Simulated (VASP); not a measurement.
VASP runs on AgPPt5 (space group P4/mmm) share one base input (PBEsol GGA, plane waves, VASP's PBE PAW potentials (set 64)) and change the settings named in each case.

**KPOINTS**
```
Automatic mesh
0
Gamma
6 6 3
0 0 0
```

### INCAR
```
SYSTEM = AgPPt5
PREC = Accurate; ENCUT = 300; LREAL = .FALSE.
LASPH = .TRUE.
EDIFF = 1E-6; NELM = 100; ALGO = Normal
LMAXMIX = 6
ISMEAR = 0; SIGMA = 0.2
GGA = PS
ISIF = 2
LWAVE = .FALSE.; LCHARG = .FALSE.
```

**POSCAR**
```
AgPPt5
1
    3.9630100000     0.0000000000     0.0000000000
    0.0000000000     3.9630100000     0.0000000000
    0.0000000000     0.0000000000     7.1180100000
Ag P Pt
1 1 5
Direct
  0.5000000000   0.5000000000   0.0000000000
  0.0000000000   0.0000000000   0.5000000000
  0.0000000000   0.0000000000   0.0000000000
  0.5000000000   0.0000000000   0.7029900000
  0.5000000000   0.0000000000   0.2970100000
  0.0000000000   0.5000000000   0.7029900000
  0.0000000000   0.5000000000   0.2970100000
```

POTCAR, in this order: Ag P Pt (PBE.64 set). Program: vasp_std.

Question: The input is changed, and against the base run the pressure decreases by 3.79 GPa; the largest force goes up by 0.028 eV/Å. Which change was made?
A) GGA_COMPAT = .FALSE., LNONCOLLINEAR = .TRUE., LSORBIT = .TRUE., MAGMOM = 0.0 0.0 0.0 0.0 0.0 0.0 0.0 0.0 0.0 0.0 0.0 0.0 0.0 0.0 0.0 0.0 0.0 0.0 0.0 0.0 0.0, program vasp_ncl
B) GGA removed, POTCAR Ag P Pt (LDA.64 set)
C) KPOINTS 1×1×1 Γ-centred mesh

Answer: B, GGA removed, POTCAR Ag P Pt (LDA.64 set)

At this cut-off the stress carries a Pulay error, which pulls relaxed volumes low.

The structure comes from a computed database's AgPPt5 entry (P4/mmm); how it stands against other phases isn't given here. The cell was not relaxed at this level.
